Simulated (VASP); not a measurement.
# BaMnO3 (Pm-3m) in VASP: single point with PBEsol+U

Aim: the single point of BaMnO3 with PBEsol+U.

All numbers are computed with VASP 6.6.1; they aren't measurements. Logs are shortened: lines on timing, memory, paths and dates and some standing lists are left out, and cuts for length are marked.

### 1 The cell of the first run

The structure is cubic, space group Pm-3m (No. 221). Conventional cell: a = 4.018 Å, b = 4.018 Å, c = 4.018 Å, α = 90.00°, β = 90.00°, γ = 90.00°. Within 3.7 Å of Ba (site symmetry m-3m) lie 12 O at 2.84 Å and 8 Mn at 3.48 Å. Within 2.7 Å of Mn (site symmetry m-3m) lie 6 O at 2.01 Å. O (site symmetry 4/mmm) has 2 Mn at 2.01 Å within 2.7 Å.

### 2 Single point, PBEsol+U, collinear spin, ferrimagnetic start

File INCAR:

```
PREC = Accurate
ENCUT = 600
EDIFF = 1E-6
ISMEAR = 0
SIGMA = 0.0274
LREAL = False
LASPH = True
NELM = 200
ALGO = Normal
ISIF = 2
LWAVE = False
LCHARG = False
ISPIN = 2
MAGMOM = 4 1 -0.5 1 4
LORBIT = 11
LMAXMIX = 4
LDAU = True
LDAUTYPE = 2
LDAUL = -1 2 1
LDAUU = 0 4.45 2.82
LDAUJ = 0 0 0
LDAUPRINT = 1
GGA = PS
NBANDS = 32
GGA_COMPAT = False
```

File KPOINTS:

```
regular mesh
0
Gamma
  5 5 5
```

File POSCAR:

```
BaMnO3
1.0
    4.0178082100      0.0000000000      0.0000000000
    0.0000000000      4.0178082100      0.0000000000
    0.0000000000      0.0000000000      4.0178082100
Ba Mn O
1 1 3
Direct
    0.5000000000      0.5000000000      0.5000000000
    0.0000000000      0.0000000000      0.0000000000
    0.0000000000      0.5000000000      0.0000000000
    0.5000000000      0.0000000000      0.0000000000
    0.0000000000      0.0000000000      0.5000000000
```

Potentials or basis: VASP PAW PBE potentials, release 64 (Ba_sv, Mn_pv, O).

Run with:

```bash
$ cat potpaw_PBE.64/Ba_sv/POTCAR potpaw_PBE.64/Mn_pv/POTCAR potpaw_PBE.64/O/POTCAR > POTCAR
$ mpirun -np 1 vasp_std > vasp.out
```

OUTCAR:

```text
PREC = Accurate
   ENCUT = 600
   EDIFF = 1E-6
   ISMEAR = 0
   LREAL = False
   LASPH = True
   NELM = 200
   ISIF = 2
   ISPIN = 2
   LORBIT = 11
   GGA = PS

 ion  position               nearest neighbor table
   1  0.500  0.500  0.500-   3 2.84   4 2.84   5 2.84   3 2.84   4 2.84   4 2.84   5 2.84   4 2.84
                             3 2.84   5 2.84   3 2.84   5 2.84   2 3.48   2 3.48   2 3.48   2 3.48
   2  0.000  0.000  0.000-   3 2.01   4 2.01   5 2.01   5 2.01   3 2.01   4 2.01   1 3.48   1 3.48
                             1 3.48   1 3.48   1 3.48   1 3.48   1 3.48   1 3.48
   3  0.000  0.500  0.000-   2 2.01   2 2.01   1 2.84   1 2.84   1 2.84   1 2.84
   4  0.500  0.000  0.000-   2 2.01   2 2.01   1 2.84   1 2.84   1 2.84   1 2.84
   5  0.000  0.000  0.500-   2 2.01   2 2.01   1 2.84   1 2.84   1 2.84   1 2.84

  LATTYP: Found a simple cubic cell.
 ALAT       =     4.0178082100

  Lattice vectors:

 A1 = (   4.0178082100,   0.0000000000,   0.0000000000)
 A2 = (   0.0000000000,   4.0178082100,   0.0000000000)
 A3 = (   0.0000000000,   0.0000000000,   4.0178082100)

Analysis of symmetry for initial positions (statically):
=====================================================================
 Subroutine PRICEL returns:
 Original cell was already a primitive cell.

 Routine SETGRP: Setting up the symmetry group for a
 simple cubic supercell.

 Subroutine GETGRP returns: Found 48 space group operations
 (whereof 48 operations were pure point group operations)
 out of a pool of 48 trial point group operations.

The static configuration has the point symmetry O_h .

Analysis of symmetry for dynamics (positions and initial velocities):
=====================================================================
 Subroutine PRICEL returns:
 Original cell was already a primitive cell.

 Routine SETGRP: Setting up the symmetry group for a
 simple cubic supercell.

 Subroutine GETGRP returns: Found 48 space group operations
 (whereof 48 operations were pure point group operations)
 out of a pool of 48 trial point group operations.

The dynamic configuration has the point symmetry O_h .

Analysis of structural, dynamic, and magnetic symmetry:
=====================================================================
 Subroutine PRICEL returns:
 Original cell was already a primitive cell.

 Routine SETGRP: Setting up the symmetry group for a
 simple cubic supercell.

 Subroutine GETGRP returns: Found  8 space group operations
 (whereof  8 operations were pure point group operations)
 out of a pool of 48 trial point group operations.

The overall configuration has the point symmetry D_2h.

 Subroutine INISYM returns: Found  8 space group operations
 (whereof  8 operations are pure point group operations),
 and found     1 'primitive' translations

----------------------------------------------------------------------------------------

                                     Primitive cell

  volume of cell :      64.8586

  direct lattice vectors                    reciprocal lattice vectors
     4.017808210  0.000000000  0.000000000     0.248891920  0.000000000  0.000000000
     0.000000000  4.017808210  0.000000000     0.000000000  0.248891920  0.000000000
     0.000000000  0.000000000  4.017808210     0.000000000  0.000000000  0.248891920

  length of vectors
     4.017808210  4.017808210  4.017808210     0.248891920  0.248891920  0.248891920

  position of ions in fractional coordinates (direct lattice)
     0.500000000  0.500000000  0.500000000
     0.000000000  0.000000000  0.000000000
     0.000000000  0.500000000  0.000000000
     0.500000000  0.000000000  0.000000000
     0.000000000  0.000000000  0.500000000

[... 90 lines left out ...]
   NELECT =      41.0000    total number of electrons
   NUPDOWN=      -1.0000    fix difference up-down
   EMIN   =  10.00;   EMAX   =-10.00  energy-range for DOS
   EFERMI =   0.00;   METHOD = LEGACY
   ISMEAR =     0;   SIGMA  =   0.03  broadening in eV -4-tet -1-fermi 0-gaus
   EFERMI_NEDOS =   21; number of points for ismear=-14 and -15
   IALGO  =     38    algorithm
   IMIX   =      4    mixing-type and parameters
     AMIX     =   0.40;   BMIX     =  1.00
     AMIX_MAG =   1.60;   BMIX_MAG =  1.00
  volume/ion in A,a.u.               =      12.97        87.54
  Fermi-wavevector in a.u.,A,eV,Ry     =   1.405013  2.655089 26.858726  1.974061
  Thomas-Fermi vector in A             =   2.527517
   LORBIT       =     11    0 simple, 1 ext, 2 COOP (PROOUT), +10 PAW based schemes
 LDA+U is selected, type is set to LDAUTYPE =  2
   angular momentum for each species LDAUL =    -1    2    1
   U (eV)           for each species LDAUU =   0.0  4.5  2.8
   J (eV)           for each species LDAUJ =   0.0  0.0  0.0
   GGA     = PS    functional components
   LHFCALC =     F    Hartree Fock is set to
   AEXX    =    0.0000 exact exchange contribution
   IVDW    =     0    specifies the selected vdW correction
   LEPSILON=     F    determine dielectric tensor
   LRPA    =     F    only Hartree local field effects (RPA)
 spin polarized calculation
 Gauss-broadening in eV      SIGMA  =   0.03
  energy-cutoff  :      600.00
  volume of cell :       64.86
 maximum number of plane-waves:      2188
   NGX = 17   NGY = 17   NGZ = 17

atom =   2  type =  2  l = 2

 onsite density matrix

spin component  1

  0.9615  0.0000  0.0000  0.0000 -0.0000
  0.0000  0.9615  0.0000  0.0000  0.0000
  0.0000  0.0000  0.6846  0.0000  0.0000
  0.0000  0.0000  0.0000  0.9615  0.0000
 -0.0000  0.0000  0.0000  0.0000  0.6846

spin component  2

  0.0680  0.0000 -0.0000  0.0000 -0.0000
  0.0000  0.0680  0.0000 -0.0000  0.0000
 -0.0000  0.0000  0.1862  0.0000  0.0000
  0.0000 -0.0000  0.0000  0.0680  0.0000
 -0.0000  0.0000  0.0000  0.0000  0.1862

 occupancies and eigenvectors

  o =  0.0680  v =  0.0000  0.0000  0.0000  0.0000  0.0000  0.0000 -1.0000 -0.0000  0.0000 -0.0000      0.0000  0.0000  0.0000  0.0000  0.0000  0.0000  0.0000  0.0000  0.0000  0.0000
  o =  0.0680  v =  0.0000  0.0000  0.0000  0.0000  0.0000  1.0000  0.0000  0.0000  0.0000  0.0000      0.0000  0.0000  0.0000  0.0000  0.0000  0.0000  0.0000  0.0000  0.0000  0.0000
  o =  0.0680  v =  0.0000  0.0000  0.0000  0.0000  0.0000  0.0000  0.0000  0.0000 -1.0000  0.0000      0.0000  0.0000  0.0000  0.0000  0.0000  0.0000  0.0000  0.0000  0.0000  0.0000
  o =  0.1862  v =  0.0000  0.0000  0.0000  0.0000  0.0000  0.0000  0.0000 -0.7376  0.0000  0.6753      0.0000  0.0000  0.0000  0.0000  0.0000  0.0000  0.0000  0.0000  0.0000  0.0000
  o =  0.1862  v =  0.0000  0.0000  0.0000  0.0000  0.0000  0.0000 -0.0000  0.6753  0.0000  0.7376      0.0000  0.0000  0.0000  0.0000  0.0000  0.0000  0.0000  0.0000  0.0000  0.0000
  o =  0.6846  v =  0.0000 -0.0000 -0.3434  0.0000  0.9392  0.0000  0.0000  0.0000  0.0000  0.0000      0.0000  0.0000  0.0000  0.0000  0.0000  0.0000  0.0000  0.0000  0.0000  0.0000
  o =  0.6846  v =  0.0000  0.0000 -0.9392  0.0000 -0.3434  0.0000  0.0000  0.0000  0.0000  0.0000      0.0000  0.0000  0.0000  0.0000  0.0000  0.0000  0.0000  0.0000  0.0000  0.0000
  o =  0.9615  v =  0.0000 -1.0000 -0.0000  0.0000 -0.0000  0.0000  0.0000  0.0000  0.0000  0.0000      0.0000  0.0000  0.0000  0.0000  0.0000  0.0000  0.0000  0.0000  0.0000  0.0000
  o =  0.9615  v =  0.0000  0.0000  0.0000 -1.0000  0.0000  0.0000  0.0000  0.0000  0.0000  0.0000      0.0000  0.0000  0.0000  0.0000  0.0000  0.0000  0.0000  0.0000  0.0000  0.0000
  o =  0.9615  v =  1.0000  0.0000  0.0000  0.0000  0.0000  0.0000  0.0000  0.0000  0.0000  0.0000      0.0000  0.0000  0.0000  0.0000  0.0000  0.0000  0.0000  0.0000  0.0000  0.0000

 number of electron      41.0000023 magnetization       3.9927097

 Free energy of the ion-electron system (eV)
  ---------------------------------------------------
  ext. energy  EPLUGINS =         0.00000000
  ---------------------------------------------------
  free energy    TOTEN  =       -29.25420658 eV

  energy without entropy =      -29.25403737  energy(sigma->0) =      -29.25412197

 E-fermi :   2.7577     XC(G=0): -11.4096

 val. band max:        2.6281042553   @ k =   0.0000   0.4000   0.4000
 cond. band min:       2.7660652217   @ k =   0.0000   0.0000   0.0000
 fundamental gap:      0.1379609664
 Fermi energy:         2.7577347671

 spin component 1

 k-point     1 :       0.0000    0.0000    0.0000
  band No.  band energies     occupation
      1     -46.7780      1.00000
      2     -46.7780      1.00000
      3     -46.7779      1.00000
      4     -21.6703      1.00000
      5     -14.0817      1.00000
      6     -13.1475      1.00000
[... 1673 lines left out ...]
     31      16.6557      0.00000
     32      17.0175      0.00000

 [... further k-points ...]

------------------------ aborting loop because EDIFF is reached ----------------------------------------

  FORCE on cell =-STRESS in cart. coord.  units (eV):
  Direction    XX          YY          ZZ          XY          YZ          ZX
  --------------------------------------------------------------------------------------
  -------------------------------------------------------------------------------------
  Total       -1.7672712     -1.7673945     -1.7682172     -0.0000000      0.0000000      0.0000000
  in kB      -43.6562253    -43.6592706    -43.6795928     -0.0000000      0.0000000      0.0000000
  external PRESSURE =     -43.6650296 kB  Pullay stress =       0.0000000 kB

 VOLUME and BASIS-vectors are now :
 -----------------------------------------------------------------------------
  energy-cutoff  :      600.00
  volume of cell :       64.86
      direct lattice vectors                 reciprocal lattice vectors
     4.017808210  0.000000000  0.000000000     0.248891920  0.000000000  0.000000000
     0.000000000  4.017808210  0.000000000     0.000000000  0.248891920  0.000000000
     0.000000000  0.000000000  4.017808210     0.000000000  0.000000000  0.248891920

 POSITION                                       TOTAL-FORCE (eV/Angst)
 -----------------------------------------------------------------------------------
      2.00890      2.00890      2.00890         0.000000      0.000000      0.000000
      0.00000      0.00000      0.00000         0.000000      0.000000      0.000000
      0.00000      2.00890      0.00000         0.000000      0.000000      0.000000
      2.00890      0.00000      0.00000         0.000000      0.000000      0.000000
      0.00000      0.00000      2.00890         0.000000      0.000000      0.000000
 -----------------------------------------------------------------------------------
    total drift:                                0.000000      0.000000     -0.000000

  FREE ENERGIE OF THE ION-ELECTRON SYSTEM (eV)
  ---------------------------------------------------
  free  energy   TOTEN  =       -29.2542065785 eV

  energy  without entropy=      -29.2540373697  energy(sigma->0) =      -29.25412197

 total charge

# of ion       s       p       d       tot
------------------------------------------
    1        2.002   5.634   0.314   7.951
    2        0.290   6.323   4.804  11.416
    3        1.558   3.389   0.000   4.947
    4        1.558   3.389   0.000   4.947
    5        1.558   3.389   0.000   4.947
--------------------------------------------------
tot          6.966  22.123   5.118  34.207

 magnetization (x)

# of ion       s       p       d       tot
------------------------------------------
    1       -0.001   0.001  -0.005  -0.005
    2        0.022   0.014   3.672   3.709
    3        0.004   0.048   0.000   0.052
    4        0.004   0.048   0.000   0.052
    5        0.004   0.048   0.000   0.052
--------------------------------------------------
tot          0.034   0.157   3.668   3.859
```

Wall time 2.3 min (1 thread of Intel Xeon Platinum 8488C (Sapphire Rapids), shared host); peak memory 0.27 GiB.

What came out:

* Free energy: -29.2542 eV
* Pressure: -4.4 GPa
* Net moment: 3.99 μB per cell
* Site moments: Ba -0.01; Mn +3.71; O +0.05 μB
* Valence electrons inside the program's atomic spheres: Ba 7.95; Mn 11.42; O 4.95

Eigenvalues of the final occupation matrices:
| site | spin | trace | eigenvalues |
| --- | --- | --- | --- |
| site 2 d | 1 | 4.25 | 0.68 0.68 0.96 0.96 0.96 |
| site 2 d | 2 | 0.58 | 0.07 0.07 0.07 0.19 0.19 |

Caveat: the cell stands under tension; the PAW data sets were made with another functional, which shifts forces and pressure a little; spin-orbit coupling is left out, which moves the levels of the heavy elements; a cell with one magnetic atom can't hold antiferromagnetic order, which such compounds often take. The state reached can hang on the start; a lower one may exist.
